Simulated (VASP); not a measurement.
```yaml
crystal:
  lattice:
    - [3.88356, 0.00000, 0.00000]
    - [-1.94178, 3.36326, 0.00000]
    - [0.00000, 0.00000, 6.52151]
  atoms:
    - { symbol: Zr, position: [0.00000, 0.00000, 0.00000] }
    - { symbol: Se, position: [0.66667, 0.33333, 0.75588] }
    - { symbol: Se, position: [0.33333, 0.66667, 0.24412] }
```

Computed with HSE06 screened hybrid, VASP's PBE PAW potentials (set 64) (plane waves; VASP). Numerical set-up: 300 eV cut-off, 6×6×3 Γ-centred mesh, Fermi-Dirac smearing of 0.050 eV, potentials Zr_sv Se.

At this cut-off the stress carries a Pulay error, which pulls relaxed volumes low.

Give the stress tensor in GPa (positive for a compressed cell).

```
-5.02   0.00   0.00
 0.00  -5.02   0.00
 0.00   0.00  -4.04
```
The pressure is its mean diagonal, -4.69 GPa.

The structure comes from a computed database's ZrSe2 entry; how it stands against other phases isn't given here. The cell was not relaxed at this level.
